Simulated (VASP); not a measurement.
# BeS (relaxed from the alpha-GeTe structure, space group F-43m): computed properties

These are r2SCAN meta-GGA, VASP's PBE PAW potentials (set 64) (plane waves; VASP) values and carry that method's errors.

- space group: F-43m (216)
- cell: a = b = c = 4.8733 Å, α = β = γ = 90.00°
- volume per atom: 14.47 Å³/atom
- band gap (over mesh and band path): 3.60 eV
- smallest direct gap (over mesh and band path): 6.26 eV
- band-edge character: indirect, Γ to X
- density: 2.36 g/cm³

```
CELL_PARAMETERS angstrom
      1.72298     0.99476     2.81356
     -1.72298     0.99476     2.81356
      0.00000    -1.98952     2.81356
ATOMIC_POSITIONS crystal
  Be 0.87503 0.87503 0.87503
  S  0.12497 0.12497 0.12497
```

The structure was generated: BeS was put into the alpha-GeTe type (R3m), which need not be its known phase. It was relaxed first, which changed the volume by +28 %. The relaxed cell has space group F-43m. Symmetry was kept, so distortions that lower it aren't found.
